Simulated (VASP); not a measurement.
# Sound and unsound inputs on Nb

Which changes to a sound input spoil a run on Nb, which are harmless, and which give a warning? All runs use PBE. The start is a cell from a database of measured crystal structures.

Main program and level: VASP 6.6.1; PBE; plane waves and PAW (Nb_sv).

### 1. Set-up

It takes space group Im-3m (No. 229, cubic). The conventional cell has a = 3.301 Å, b = 3.301 Å, c = 3.301 Å, α = 90.00°, β = 90.00°, γ = 90.00°. Nearest to Nb lie 8 Nb at 2.86 Å.

### 2. Reference run

A single point writes out density, ELF and potential. PBE, the usual starting point, adds the gradient of the density.

INCAR reads:

```
SYSTEM = Nb
PREC = Accurate
ENCUT = 400
EDIFF = 1E-06
NELM = 100
ISMEAR = -1
SIGMA = 0.05
LREAL = .FALSE.
ALGO = Normal
GGA = PE
NBANDS = 12
LASPH = .TRUE.
LORBIT = 11
LWAVE = .FALSE.
LCHARG = .TRUE.
ISIF = 2
LELF = .TRUE.
LVHAR = .TRUE.
```

POSCAR reads:

```
Nb
1.0
   -1.6506050000      1.6506050000      1.6506050000
    1.6506050000     -1.6506050000      1.6506050000
    1.6506050000      1.6506050000     -1.6506050000
Nb
1
Direct
    0.0000000000      0.0000000000      0.0000000000
```

KPOINTS reads:

```
Automatic mesh
0
Gamma
9 9 9
0 0 0
```

Potentials, in the order of the species: Nb_sv (PBE family, release 64).

Started as:

```sh
mpirun -np 2 vasp_std
```

What it wrote:

```text
[banner, memory and clock lines left out]
running    2 mpi-ranks, on    1 nodes
 distrk:  each k-point on    2 cores,    1 groups
 distr:  one band on    1 cores,    2 groups

 POSCAR found type information on POSCAR Nb
 POSCAR found :  1 types and       1 ions
 LDA part: xc-table for (Slater+PW92), standard interpolation
 POSCAR, INCAR and KPOINTS ok, starting setup
 FFT: planning ... GRIDC
 FFT: planning ... GRID_SOFT
 FFT: planning ... GRID
 WAVECAR not read
 entering main loop
       N       E                     dE             d eps       ncg     rms          rms(c)
DAV:   1     0.948656661024E+02    0.94866E+02   -0.64190E+03   848   0.893E+02
DAV:   2    -0.694300342818E+01   -0.10181E+03   -0.98191E+02   936   0.333E+02
DAV:   3    -0.104768420848E+02   -0.35338E+01   -0.34100E+01  1188   0.543E+01
DAV:   4    -0.106397543194E+02   -0.16291E+00   -0.16230E+00  1136   0.107E+01
DAV:   5    -0.106463934196E+02   -0.66391E-02   -0.66381E-02  1220   0.176E+00    0.742E+00
DAV:   6    -0.102710664581E+02    0.37533E+00   -0.56717E-01  1336   0.915E+00    0.261E+00
DAV:   7    -0.102241849843E+02    0.46881E-01   -0.17974E-01  1380   0.510E+00    0.929E-01
DAV:   8    -0.102285942953E+02   -0.44093E-02   -0.10484E-02   996   0.133E+00    0.555E-02
DAV:   9    -0.102286338037E+02   -0.39508E-04   -0.73672E-04  1360   0.261E-01    0.339E-02
DAV:  10    -0.102286459623E+02   -0.12159E-04   -0.17786E-05  1020   0.545E-02    0.102E-02
DAV:  11    -0.102286384602E+02    0.75021E-05   -0.26512E-06  1032   0.244E-02    0.227E-03
DAV:  12    -0.102286384695E+02   -0.93776E-08   -0.92829E-08   624   0.390E-03
   1 F= -.10228638E+02 E0= -.10222688E+02  d E =-.119007E-01
```

Wall time 4.4 s (2 MPI ranks of Intel Xeon Platinum 8259CL at 2.50GHz (Skylake/Cascade Lake), shared host); peak memory 0.21 GiB; 7.7 s of CPU time.

Lines that name or quote the potential files are left out of all logs, and their timing lines are given in words.

Parts of OUTCAR (step 2):

```text
ion  position               nearest neighbor table
   1  0.000  0.000  0.000-

  LATTYP: Found a body centered cubic cell.
 ALAT       =     3.3012100000

 Subroutine GETGRP returns: Found 48 space group operations
 (whereof 48 operations were pure point group operations)

The static configuration has the point symmetry O_h .

 Found     35 irreducible k-points:

   k-points           NKPTS =     35   k-points in BZ     NKDIM =     35   number of bands    NBANDS=     12

   dimension x,y,z NGX =    20 NGY =   20 NGZ =   20
   dimension x,y,z NGXF=    40 NGYF=   40 NGZF=   40

   ENCUT  =  400.0 eV  29.40 Ry    5.42 a.u.   4.66  4.66  4.66*2*pi/ulx,y,z

   NELECT =      13.0000    total number of electrons

 k-points in reciprocal lattice and weights: Automatic mesh
   0.00000000  0.00000000  0.00000000       0.001
   0.11111111  0.00000000  0.00000000       0.016
   0.22222222  0.00000000  0.00000000       0.016
   0.33333333  0.00000000  0.00000000       0.016
   0.44444444  0.00000000  0.00000000       0.016
   0.11111111  0.11111111  0.00000000       0.033
   0.22222222  0.11111111  0.00000000       0.066
   0.33333333  0.11111111  0.00000000       0.066
   0.44444444  0.11111111  0.00000000       0.033
[...]
-0.44444444 -0.44444444  0.33333333       0.011
  -0.44444444  0.44444444  0.44444444       0.008

 average (electrostatic) potential at core
       1 -76.7369

 E-fermi :  11.2086

 k-point     1 :       0.0000    0.0000    0.0000
  band No.  band energies     occupation
      1     -43.1523      2.00000
      2     -18.4526      2.00000
      3     -18.4526      2.00000
      4     -18.4526      2.00000
      5       5.2735      2.00000
      6      11.5725      0.00138
      7      11.5725      0.00138
      8      11.5725      0.00138
      9      14.4868      0.00000
     10      14.4868      0.00000
    ...

 k-point     2 :       0.1111    0.0000    0.0000
  band No.  band energies     occupation
      1     -43.1240      2.00000
      2     -18.6238      2.00000
      3     -18.5046      2.00000
      4     -18.4541      2.00000
      5       5.7688      2.00000
      6      11.2733      0.43031
      7      11.4766      0.00936
      8      12.0569      0.00000
      9      14.0951      0.00000
     10      14.4925      0.00000
    ...

 k-point     3 :       0.2222    0.0000    0.0000
  band No.  band energies     occupation
    ...
      3     -18.6343      2.00000
      4     -18.4582      2.00000
      5       6.9366      2.00000
      6      10.6074      1.99999
      7      11.1282      1.66620
      8      13.4345      0.00000
      9      13.9022      0.00000
     10      14.5872      0.00000
     11      25.8483      0.00000
     12      27.4215      0.00000

  Total        0.0216653      0.0216653      0.0216653     -0.0000000     -0.0000000     -0.0000000
  in kB        1.9296843      1.9296843      1.9296843     -0.0000000     -0.0000000     -0.0000000
  external PRESSURE =       1.9296843 kB  Pullay stress =       0.0000000 kB

  energy-cutoff  :      400.00
  volume of cell :       17.99
      direct lattice vectors                 reciprocal lattice vectors
    -1.650605000  1.650605000  1.650605000     0.000000000  0.302919233  0.302919233
     1.650605000 -1.650605000  1.650605000     0.302919233  0.000000000  0.302919233
     1.650605000  1.650605000 -1.650605000     0.302919233  0.302919233  0.000000000

 POSITION                                       TOTAL-FORCE (eV/Angst)
 -----------------------------------------------------------------------------------
      0.00000      0.00000      0.00000         0.000000      0.000000      0.000000
 -----------------------------------------------------------------------------------
    total drift:                                0.000000     -0.000000      0.000000

  FREE ENERGIE OF THE ION-ELECTRON SYSTEM (eV)
  ---------------------------------------------------
  free  energy   TOTEN  =       -10.2286384695 eV

  energy  without entropy=      -10.2167377277  energy(sigma->0) =      -10.22268810

 total charge
# of ion       s       p       d       tot
------------------------------------------
    1        2.218   5.998   2.525  10.741

[... 3 further parts left out ...]
```

This run has no spin polarisation. Its electron count is odd, so without a moment it is a metal by construction. The k-mesh is coarse for a metal.

This step gave:

```yaml
scf_cycles: 12
electrons: 13
bands: 12
irreducible_k_points: 35
symmetry_operations: 48
free_energy_toten: -10.23 eV
energy_at_zero_smearing: -10.22 eV
fermi_energy: 11.21 eV
pressure: 0.1930 GPa
metallic: yes
```

ELF in the ac plane of the conventional cell at fractional y = 0.000, with atoms of Nb within 0.2 Å of it. It is the smooth field of the valence electrons, not physical close to the nuclei.

Ten even steps from '_' (0.17) to '@' (0.72), each cell a mean:
```
@@@@@@**::__::--..__--##@@@@
@@@@%%++....--==::__::**@@@@
%%##++::..::==++==....--**##
----::..::--++++++--....::--
____..::--====++++==--..____
....--==++====--==++++==::..
----==++++==------++++++==--
..::--==++====--====++==--::
____..::============--::..__
::......::==++++++--::....::
****==::..::==++==::..::++**
@@@@%%==....--==--..::++%%@@
@@@@@@**..__::--..__--##@@@@
@@@@@@**::__..--..__--%%@@@@
```
Columns run along a (3.3 Å), rows up along c (3.3 Å), edges of the conventional cell, whose origin can differ from the input's. Atoms in or near the plane, at fractional coordinates: Nb at (0.00, 0.00).

Electrostatic potential energy in the ac plane of the conventional cell at fractional y = 0.000, with atoms of Nb within 0.2 Å of it. With pseudopotentials it is smooth inside the atoms' cores, unlike the true potential.

Ten even steps from '0' (-72 eV) to '9' (2 eV), each cell a mean:
```
00147999986300
01258999997420
33579999998643
66899999999876
89999999999998
99999999999999
99999999999999
99999999999999
99999999999999
77899999999987
34689999999754
11368999998521
00147999996310
00137999986300
```
Columns run along a (3.3 Å; values clipped at the 3rd and 97th percentile), rows up along c (3.3 Å), edges of the conventional cell, whose origin can differ from the input's. Atoms in or near the plane, at fractional coordinates: Nb at (0.00, 0.00).

Valence density in the ac plane of the conventional cell at fractional y = 0.000, with atoms of Nb within 0.2 Å of it. It is the smooth field of the valence electrons, not physical close to the nuclei.

Ten even steps from '_' (0.2 e/Å³) to '@' (7.3 e/Å³), each cell a mean:
```
@@##==::______________::++%%
**++--..______________..==++
--::..__________________..::
____________________________
____________________________
____________________________
____________________________
____________________________
____________________________
____________________________
::....__________________..::
++==::..______________..--==
%%##==..______________::++##
@@%%++::______________--**@@
```
Columns run along a (3.3 Å), rows up along c (3.3 Å), edges of the conventional cell, whose origin can differ from the input's. Atoms in or near the plane, at fractional coordinates: Nb at (0.00, 0.00).

The pressure is 0.19 GPa and the largest force 0.000 eV/Å.

### 3. Self-consistent run (PBE), changed input

A single point gives energy, forces and stress at these settings. Some settings are moved from the usual, to see what they do.

INCAR reads:

```
SYSTEM = Nb
PREC = Accurate
ENCUT = 400
EDIFF = 1E-06
NELM = 100
ISMEAR = 1
SIGMA = 0.2
LREAL = .FALSE.
ALGO = Normal
GGA = PE
NBANDS = 12
LASPH = .TRUE.
LORBIT = 11
LWAVE = .FALSE.
LCHARG = .FALSE.
KPAR = 2
ISIF = 2
```

POSCAR is that of step 2.

KPOINTS is that of step 2.

Started as:

```sh
mpirun -np 2 vasp_std
```

What it wrote:

```text
[banner, memory and clock lines left out]
running    2 mpi-ranks, on    1 nodes
 distrk:  each k-point on    1 cores,    2 groups
 distr:  one band on    1 cores,    1 groups

 POSCAR found type information on POSCAR Nb
 POSCAR found :  1 types and       1 ions
 LDA part: xc-table for (Slater+PW92), standard interpolation
 POSCAR, INCAR and KPOINTS ok, starting setup
 FFT: planning ... GRIDC
 FFT: planning ... GRID_SOFT
 FFT: planning ... GRID
 WAVECAR not read
 entering main loop
       N       E                     dE             d eps       ncg     rms          rms(c)
DAV:   1     0.948683569579E+02    0.94868E+02   -0.64190E+03   848   0.893E+02
DAV:   2    -0.693709336903E+01   -0.10181E+03   -0.98187E+02   936   0.333E+02
DAV:   3    -0.104712632700E+02   -0.35342E+01   -0.34099E+01  1188   0.543E+01
DAV:   4    -0.106342543490E+02   -0.16299E+00   -0.16238E+00  1136   0.107E+01
DAV:   5    -0.106409013817E+02   -0.66470E-02   -0.66460E-02  1220   0.177E+00    0.742E+00
DAV:   6    -0.102657736137E+02    0.37513E+00   -0.56652E-01  1336   0.915E+00    0.261E+00
DAV:   7    -0.102189369903E+02    0.46837E-01   -0.17960E-01  1380   0.510E+00    0.929E-01
DAV:   8    -0.102233480038E+02   -0.44110E-02   -0.10469E-02   996   0.132E+00    0.545E-02
DAV:   9    -0.102233889525E+02   -0.40949E-04   -0.73274E-04  1352   0.258E-01    0.337E-02
DAV:  10    -0.102234013568E+02   -0.12404E-04   -0.18152E-05  1020   0.551E-02    0.104E-02
DAV:  11    -0.102233938521E+02    0.75047E-05   -0.27187E-06  1040   0.247E-02    0.227E-03
DAV:  12    -0.102233938792E+02   -0.27165E-07   -0.94975E-08   624   0.396E-03
   1 F= -.10223394E+02 E0= -.10222865E+02  d E =-.158534E-02
```

The job ended after 4 s (2 MPI ranks; peak memory 0.23 GiB).

Parts of OUTCAR (step 3):

```text
The static configuration has the point symmetry O_h .

 Found     35 irreducible k-points:

   NELECT =      13.0000    total number of electrons

 E-fermi :  11.2021

 k-point     1 :       0.0000    0.0000    0.0000
  band No.  band energies     occupation
      1     -43.1521      2.00000
      2     -18.4524      2.00000
      3     -18.4524      2.00000
      4     -18.4524      2.00000
      5       5.2736      2.00000
      6      11.5727     -0.02496
      7      11.5727     -0.02496
      8      11.5727     -0.02496
      9      14.4869     -0.00000
     10      14.4869     -0.00000
    ...

 k-point     2 :       0.1111    0.0000    0.0000
  band No.  band energies     occupation
      1     -43.1238      2.00000
      2     -18.6236      2.00000
      3     -18.5044      2.00000
      4     -18.4539      2.00000
      5       5.7688      2.00000
      6      11.2734      0.43665
      7      11.4767     -0.06542
      8      12.0570     -0.00000
      9      14.0953     -0.00000
     10      14.4926     -0.00000
    ...

  Total        0.0131234      0.0131234      0.0131234      0.0000000     -0.0000000     -0.0000000
  in kB        1.1688737      1.1688737      1.1688737      0.0000000     -0.0000000     -0.0000000
  external PRESSURE =       1.1688737 kB  Pullay stress =       0.0000000 kB

  FREE ENERGIE OF THE ION-ELECTRON SYSTEM (eV)
  ---------------------------------------------------
  free  energy   TOTEN  =       -10.2233938792 eV

  energy  without entropy=      -10.2218085372  energy(sigma->0) =      -10.22286543

[... 10 parts as in an earlier step ...]

[... 5 further parts left out ...]
```

This step gave:

| Item | Value |
| --- | --- |
| free energy (TOTEN) | -10.22 eV |
| Fermi energy | 11.20 eV |
| pressure | 0.1169 GPa |

Against the reference run the energy at zero smearing moves by -0.18 meV an atom and the pressure by -0.08 GPa.

### 4. Total energy, forces and stress (PBE), changed input

This run is made with a changed input; what comes of it follows.

INCAR reads:

```
SYSTEM = Nb
PREC = Accurate
ENCUT = 400
EDIFF = 1E-06
NELM = 64
ISMEAR = -1
SIGMA = 0.05
LREAL = .FALSE.
ALGO = Normal
GGA = PE
NBANDS = 5
LASPH = .TRUE.
LORBIT = 11
LWAVE = .FALSE.
LCHARG = .FALSE.
KPAR = 2
ISIF = 2
```

POSCAR is that of step 3.

KPOINTS is that of step 3.

Started as:

```sh
mpirun -np 2 vasp_std
```

What it wrote:

```text
[banner, memory and clock lines left out]
running    2 mpi-ranks, on    1 nodes
[...]
LDA part: xc-table for (Slater+PW92), standard interpolation
|                                                                             |
|     EEEEEEE  RRRRRR   RRRRRR   OOOOOOO  RRRRRR      ###     ###     ###     |
|     E        R     R  R     R  O     O  R     R     ###     ###     ###     |
|     E        R     R  R     R  O     O  R     R     ###     ###     ###     |
|     EEEEE    RRRRRR   RRRRRR   O     O  RRRRRR       #       #       #      |
|     E        R   R    R   R    O     O  R   R                               |
|     E        R    R   R    R   O     O  R    R      ###     ###     ###     |
|     EEEEEEE  R     R  R     R  OOOOOOO  R     R     ###     ###     ###     |
|                                                                             |
|     The number of bands is not sufficient to hold all electrons. I am       |
|     sorry, but this calculation does not make sense. If you want to         |
|     calculate only selected states, you need to set either EFERMI or        |
|     EREF. EREF specifies around which energy states are supposed to be      |
|     calculated.                                                             |
|     I found NBANDS = 5, NELECT = 13.                                        |
|                                                                             |
|       ---->  I REFUSE TO CONTINUE WITH THIS SICK JOB ... BYE!!! <----       |
|                                                                             |

1
1
```

Wall time 2.8 s (2 MPI ranks).

The input was rejected at the start.

VASP's message: “The number of bands is not sufficient to hold all electrons. I am sorry, but this calculation does not make sense. If you want to”. No number of this run is used.

The fault in the input: too few bands (NBANDS = 5). Raise NBANDS over half the electron count, with some empty bands.

### 5. A single point (PBE), changed input

A single point gives energy, forces and stress at these settings. Some settings are moved from the usual, to see what they do.

Changes to INCAR since step 4:

```diff
@@ -3,4 +3,4 @@
 ENCUT = 400
-EDIFF = 1E-06
-NELM = 64
+EDIFF = 1E-08
+NELM = 100
 ISMEAR = -1
@@ -10,3 +10,3 @@
 GGA = PE
-NBANDS = 5
+NBANDS = 12
 LASPH = .TRUE.
```

POSCAR is that of step 4.

KPOINTS is that of step 4.

Started as:

```sh
mpirun -np 2 vasp_std
```

What it wrote:

```text
[... set-up lines as in an earlier step ...]
 entering main loop
       N       E                     dE             d eps       ncg     rms          rms(c)
DAV:   1     0.948656661027E+02    0.94866E+02   -0.64190E+03   848   0.893E+02
DAV:   2    -0.694300342875E+01   -0.10181E+03   -0.98191E+02   936   0.333E+02
DAV:   3    -0.104768420846E+02   -0.35338E+01   -0.34100E+01  1188   0.543E+01
DAV:   4    -0.106397543177E+02   -0.16291E+00   -0.16230E+00  1136   0.107E+01
DAV:   5    -0.106463934176E+02   -0.66391E-02   -0.66381E-02  1220   0.176E+00    0.742E+00
DAV:   6    -0.102710664585E+02    0.37533E+00   -0.56717E-01  1336   0.915E+00    0.261E+00
DAV:   7    -0.102241849853E+02    0.46881E-01   -0.17974E-01  1380   0.510E+00    0.929E-01
DAV:   8    -0.102285942948E+02   -0.44093E-02   -0.10484E-02   996   0.133E+00    0.555E-02
DAV:   9    -0.102286338034E+02   -0.39509E-04   -0.73672E-04  1360   0.261E-01    0.339E-02
DAV:  10    -0.102286459620E+02   -0.12159E-04   -0.17786E-05  1020   0.545E-02    0.102E-02
DAV:  11    -0.102286384608E+02    0.75012E-05   -0.26583E-06  1060   0.244E-02    0.228E-03
DAV:  12    -0.102286384723E+02   -0.11512E-07   -0.12159E-07  1312   0.382E-03    0.119E-03
DAV:  13    -0.102286383732E+02    0.99126E-07   -0.75384E-09   724   0.115E-03    0.245E-04
DAV:  14    -0.102286383844E+02   -0.11222E-07   -0.14549E-09   580   0.560E-04    0.174E-04
DAV:  15    -0.102286383857E+02   -0.12778E-08   -0.31213E-10   512   0.219E-04
   1 F= -.10228638E+02 E0= -.10222688E+02  d E =-.119008E-01
```

Wall time 4.8 s (2 MPI ranks); peak memory 0.23 GiB.

OUTCAR, selected parts (step 5):

```text
The static configuration has the point symmetry O_h .

 Found     35 irreducible k-points:

   NELECT =      13.0000    total number of electrons

 E-fermi :  11.2086

 k-point     1 :       0.0000    0.0000    0.0000
  band No.  band energies     occupation
      1     -43.1524      2.00000
      2     -18.4527      2.00000
      3     -18.4527      2.00000
      4     -18.4527      2.00000
      5       5.2736      2.00000
      6      11.5725      0.00138
      7      11.5725      0.00138
      8      11.5725      0.00138
      9      14.4868      0.00000
     10      14.4868      0.00000
    ...

 k-point     2 :       0.1111    0.0000    0.0000
  band No.  band energies     occupation
      1     -43.1241      2.00000
      2     -18.6239      2.00000
      3     -18.5047      2.00000
      4     -18.4542      2.00000
      5       5.7688      2.00000
      6      11.2733      0.43036
      7      11.4765      0.00936
      8      12.0569      0.00000
      9      14.0951      0.00000
     10      14.4924      0.00000
    ...

  Total        0.0218406      0.0218406      0.0218406      0.0000000      0.0000000      0.0000000
  in kB        1.9452943      1.9452943      1.9452943      0.0000000      0.0000000      0.0000000
  external PRESSURE =       1.9452943 kB  Pullay stress =       0.0000000 kB

 POSITION                                       TOTAL-FORCE (eV/Angst)
 -----------------------------------------------------------------------------------
      0.00000      0.00000      0.00000         0.000000     -0.000000     -0.000000
 -----------------------------------------------------------------------------------
    total drift:                                0.000000     -0.000000     -0.000000

  FREE ENERGIE OF THE ION-ELECTRON SYSTEM (eV)
  ---------------------------------------------------
  free  energy   TOTEN  =       -10.2286383857 eV

  energy  without entropy=      -10.2167376029  energy(sigma->0) =      -10.22268799

[... 9 parts as in an earlier step ...]

[... 5 further parts left out ...]
```

Numbers from this step:

```yaml
scf_cycles: 15
free_energy_toten: -10.23 eV
fermi_energy: 11.21 eV
pressure: 0.1945 GPa
```

Energy and pressure equal those of the reference run, within 0.01 meV an atom and 0.01 GPa.

The run ends at a pressure of 0.19 GPa.

(Part 1 of 3 ends here.)

[Lines on the potential files, build, host, timing and source positions are cut from VASP's logs without a mark.]

[Logs are printed without paths, hosts, clocks, repeated set-up lines and the standing remarks that a program may print on its own settings, such as how far it seeks lower states.]

[Hosts, paths, dates, database ids (printed as entryN), source tags and the programs' standing remarks are cut or masked in the printed files.]

[A measured line is paired with the nearest computed mode of its activity, which favours agreement.]

[In band tables of VASP the shares of atoms and orbitals are scaled to a sum of 1 inside the atoms' spheres.]
